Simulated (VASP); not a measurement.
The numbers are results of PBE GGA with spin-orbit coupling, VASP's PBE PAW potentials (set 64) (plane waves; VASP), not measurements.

VASP ran on this input.

POSCAR:
```
SbW
1
    2.5435400000    -6.7213950000     0.0000000000
    2.5435400000     6.7213950000     0.0000000000
    0.0000000000     0.0000000000     5.0126070000
Sb W
2 2
Direct
  0.5640000000   0.4360000000   0.2500000000
  0.4360000000   0.5640000000   0.7500000000
  0.8547500000   0.1452500000   0.2500000000
  0.1452500000   0.8547500000   0.7500000000
```

### KPOINTS
```
Automatic mesh
0
Gamma
3 3 3
0 0 0
```

**INCAR**
```
# general
SYSTEM        = SbW
PREC          = Accurate
ENCUT         = 300   # plane-wave cut-off (eV)
LREAL         = .False.   # projection in real space or not
LASPH         = .True.

# electronic loop
EDIFF         = 1E-6
NELM          = 100
ALGO          = Normal
LMAXMIX       = 6   # l cut-off of mixed one-centre charges

# smearing
ISMEAR        = -1   # Fermi-Dirac
SIGMA         = 0.1   # width (eV)

# functional
GGA           = PE
GGA_COMPAT    = .False.

# spin
MAGMOM        = 12*0.0
LSORBIT       = .True.
LNONCOLLINEAR = .True.

# ions
ISIF          = 2

# output
LWAVE         = .False.
LCHARG        = .False.
LORBIT        = 11   # lm-projected
```

POTCAR, in this order: Sb W_sv (PBE.64 set). Program: vasp_ncl.

What VASP printed:

### OSZICAR
```
       N       E                     dE             d eps       ncg     rms          rms(c)
DAV:   1     0.251834011474E+03    0.25183E+03   -0.16168E+04   896   0.969E+02
DAV:   2    -0.560526283654E+01   -0.25744E+03   -0.25261E+03   864   0.304E+02
DAV:   3    -0.214427656980E+02   -0.15838E+02   -0.15053E+02   970   0.690E+01
DAV:   4    -0.227548821231E+02   -0.13121E+01   -0.12028E+01  1096   0.140E+01
DAV:   5    -0.229023736608E+02   -0.14749E+00   -0.13845E+00  1088   0.339E+00    0.845E+00
DAV:   6    -0.222484344494E+02    0.65394E+00   -0.50025E+01  1074   0.221E+01    0.697E+00
DAV:   7    -0.206173069931E+02    0.16311E+01   -0.10614E+01  1030   0.111E+01    0.195E+00
DAV:   8    -0.206474913554E+02   -0.30184E-01   -0.86940E-01  1040   0.289E+00    0.880E-01
DAV:   9    -0.206513297474E+02   -0.38384E-02   -0.73130E-02  1108   0.850E-01    0.502E-01
DAV:  10    -0.206518691647E+02   -0.53942E-03   -0.19837E-02  1104   0.277E-01    0.307E-01
DAV:  11    -0.206531188344E+02   -0.12497E-02   -0.10050E-02  1104   0.330E-01    0.685E-02
DAV:  12    -0.206532588176E+02   -0.13998E-03   -0.39938E-03  1056   0.123E-01    0.196E-02
DAV:  13    -0.206534321108E+02   -0.17329E-03   -0.16339E-03  1080   0.449E-02    0.129E-02
DAV:  14    -0.206535250025E+02   -0.92892E-04   -0.91582E-04  1072   0.302E-02    0.609E-03
DAV:  15    -0.206535828596E+02   -0.57857E-04   -0.56556E-04   976   0.174E-02    0.411E-03
DAV:  16    -0.206536162897E+02   -0.33430E-04   -0.32779E-04   872   0.123E-02    0.299E-03
DAV:  17    -0.206536383210E+02   -0.22031E-04   -0.21421E-04  1000   0.134E-02    0.255E-03
DAV:  18    -0.206536533477E+02   -0.15027E-04   -0.14991E-04  1016   0.154E-02    0.183E-03
DAV:  19    -0.206536634825E+02   -0.10135E-04   -0.10215E-04   928   0.120E-02    0.932E-04
DAV:  20    -0.206536707089E+02   -0.72264E-05   -0.73742E-05   608   0.635E-03    0.181E-03
DAV:  21    -0.206536756344E+02   -0.49255E-05   -0.48786E-05   540   0.283E-03    0.179E-03
DAV:  22    -0.206536794920E+02   -0.38577E-05   -0.38246E-05   476   0.164E-03    0.181E-03
DAV:  23    -0.206536831002E+02   -0.36082E-05   -0.35290E-05   476   0.151E-03    0.167E-03
DAV:  24    -0.206536863289E+02   -0.32287E-05   -0.31296E-05   476   0.252E-03    0.132E-03
DAV:  25    -0.206536888554E+02   -0.25264E-05   -0.25015E-05   476   0.176E-03    0.139E-03
DAV:  26    -0.206536910336E+02   -0.21782E-05   -0.21682E-05   476   0.186E-03    0.122E-03
DAV:  27    -0.206536934841E+02   -0.24505E-05   -0.24471E-05   476   0.125E-03    0.150E-03
DAV:  28    -0.206536955092E+02   -0.20251E-05   -0.20224E-05   476   0.107E-03    0.151E-03
DAV:  29    -0.206536975466E+02   -0.20374E-05   -0.20904E-05   476   0.249E-03    0.217E-03
DAV:  30    -0.206536995601E+02   -0.20135E-05   -0.19934E-05   470   0.147E-03    0.215E-03
DAV:  31    -0.206537016141E+02   -0.20541E-05   -0.20426E-05   458   0.188E-03    0.262E-03
DAV:  32    -0.206537034715E+02   -0.18574E-05   -0.18473E-05   440   0.148E-03    0.274E-03
DAV:  33    -0.206537049557E+02   -0.14842E-05   -0.14601E-05   440   0.844E-04    0.268E-03
DAV:  34    -0.206537064215E+02   -0.14658E-05   -0.14488E-05   440   0.720E-04    0.269E-03
DAV:  35    -0.206537077346E+02   -0.13130E-05   -0.12976E-05   440   0.595E-04    0.275E-03
DAV:  36    -0.206537091077E+02   -0.13731E-05   -0.13676E-05   440   0.685E-04    0.266E-03
DAV:  37    -0.206537112615E+02   -0.21539E-05   -0.21162E-05   440   0.123E-03    0.230E-03
DAV:  38    -0.206537144588E+02   -0.31972E-05   -0.31531E-05   440   0.254E-03    0.166E-03
DAV:  39    -0.206537167773E+02   -0.23186E-05   -0.24860E-05   422   0.283E-03    0.149E-03
DAV:  40    -0.206537180595E+02   -0.12822E-05   -0.13201E-05   422   0.157E-03    0.150E-03
DAV:  41    -0.206537190214E+02   -0.96187E-06   -0.96077E-06   422   0.120E-03
   1 F= -.20653719E+02 E0= -.20441095E+02  d E =-.425247E+00  mag=    -0.0000    -0.0000    -0.0000
```

File OUTCAR:
```
------------------------ aborting loop because EDIFF is reached ----------------------------------------
  FORCE on cell =-STRESS in cart. coord.  units (eV):
  Direction    XX          YY          ZZ          XY          YZ          ZX
  --------------------------------------------------------------------------------------
  Total      -13.9627744    -12.5051848    -11.7456083      0.0000000      0.0000000      0.0000000
  in kB     -130.5240858   -116.8985312   -109.7980060      0.0000000      0.0000000      0.0000000
  external PRESSURE =    -119.0735410 kB  Pullay stress =       0.0000000 kB
  volume of cell :      171.39
      direct lattice vectors                 reciprocal lattice vectors
     2.543540000 -6.721395000  0.000000000     0.196576425 -0.074389319  0.000000000
     2.543540000  6.721395000  0.000000000     0.196576425  0.074389319  0.000000000
     0.000000000  0.000000000  5.012607000     0.000000000  0.000000000  0.199496988
 POSITION                                       TOTAL-FORCE (eV/Angst)
 -----------------------------------------------------------------------------------
      2.54354     -0.86034      1.25315         0.000000     -0.820357      0.000000
      2.54354      0.86034      3.75946         0.000000      0.820357      0.000000
      2.54354     -4.76883      1.25315         0.000000     -0.341190     -0.000000
      2.54354      4.76883      3.75946         0.000000      0.341190      0.000000
 -----------------------------------------------------------------------------------
    total drift:                               -0.000000     -0.000000      0.000000
  FREE ENERGIE OF THE ION-ELECTRON SYSTEM (eV)
  ---------------------------------------------------
  free  energy   TOTEN  =       -20.6537190214 eV

  energy  without entropy=      -20.2284717236  energy(sigma->0) =      -20.44109537

 total charge

# of ion       s       p       d       tot
------------------------------------------
    1        1.243   0.995   0.025   2.262
    2        1.243   0.995   0.025   2.262
    3        2.402   5.983   3.080  11.465
    4        2.402   5.983   3.080  11.465
--------------------------------------------------
tot          7.289  13.956   6.209  27.454

 magnetization (x)

# of ion       s       p       d       tot
------------------------------------------
    1        0.000   0.000   0.000   0.000
    2        0.000   0.000   0.000   0.000
    3        0.000   0.000   0.000   0.000
    4        0.000   0.000   0.000   0.000
--------------------------------------------------
tot          0.000   0.000   0.000   0.000

 magnetization (y)

# of ion       s       p       d       tot
------------------------------------------
    1        0.000   0.000   0.000   0.000
    2        0.000   0.000   0.000   0.000
    3        0.000   0.000   0.000   0.000
    4        0.000   0.000   0.000   0.000
--------------------------------------------------
tot          0.000   0.000   0.000   0.000

 magnetization (z)

# of ion       s       p       d       tot
------------------------------------------
    1        0.000   0.000   0.000   0.000
    2        0.000   0.000   0.000   0.000
    3        0.000   0.000   0.000   0.000
    4        0.000   0.000   0.000   0.000
--------------------------------------------------
tot          0.000   0.000   0.000   0.000

 Ion:    1  E_soc:     -0.1469501

 Ion:    2  E_soc:     -0.1469501

 Ion:    3  E_soc:     -2.3799791

 Ion:    4  E_soc:     -2.3799791
```
(Selected blocks of OUTCAR.)

### OUTCAR
```
 val. band max:        2.7169207169   @ k =   0.0000   0.0000   0.0000

 cond. band min:       2.7542085531   @ k =   0.3333   0.0000   0.0000


 Fermi energy:         2.7300506302

 k-point     1 :       0.0000    0.0000    0.0000
  band No.  band energies     occupation
      1     -71.8620      1.00000
      2     -71.8620      1.00000
      3     -71.8616      1.00000
      4     -71.8616      1.00000
      5     -41.9371      1.00000
      6     -41.9371      1.00000
      7     -41.9368      1.00000
      8     -41.9368      1.00000
      9     -33.1959      1.00000
     10     -33.1959      1.00000
     11     -33.1934      1.00000
     12     -33.1934      1.00000
     13     -33.1840      1.00000
     14     -33.1840      1.00000
     15     -33.1826      1.00000
     16     -33.1826      1.00000
     17      -7.5217      1.00000
     18      -7.5217      1.00000
     19      -4.5336      1.00000
     20      -4.5336      1.00000
     21      -0.1265      1.00000
     22      -0.1265      1.00000
     23       0.0971      1.00000
     24       0.0971      1.00000
     25       0.5947      1.00000
     26       0.5947      1.00000
     27       0.9473      1.00000
     28       0.9473      1.00000
     29       2.0693      0.99865
     30       2.0693      0.99865
     31       2.1824      0.99583
     32       2.1824      0.99583
     33       2.1922      0.99541
     34       2.1922      0.99541
     35       2.4792      0.92474
     36       2.4792      0.92474
     37       2.7169      0.53278
     38       2.7169      0.53278
     39       2.7633      0.41752
     40       2.7633      0.41752
     41       2.8571      0.21919
     42       2.8571      0.21919
     43       2.8612      0.21231
     44       2.8612      0.21231
     45       3.1074      0.02245
     46       3.1148      0.02089

 k-point     2 :       0.3333    0.0000    0.0000
  band No.  band energies     occupation
      1     -71.8620      1.00000
      2     -71.8620      1.00000
...
```

At this cut-off the stress carries a Pulay error, which pulls relaxed volumes low.

The structure was generated: SbW was put into an ordered model structure, which need not be its known phase. The cell was not relaxed at this level. The k-mesh is coarse (spacing up to 0.44 per Å, 2π included), so the numbers may not be converged in it. The run is one of a series of settings (GGA_COMPAT = .FALSE., LNONCOLLINEAR = .TRUE., LSORBIT = .TRUE., MAGMOM = 0.0 0.0 0.0 0.0 0.0 0.0 0.0 0.0 0.0 0.0 0.0 0.0, program vasp_ncl against the base run), some of them coarse on purpose. VASP warned that the highest band is occupied, so more bands are needed.
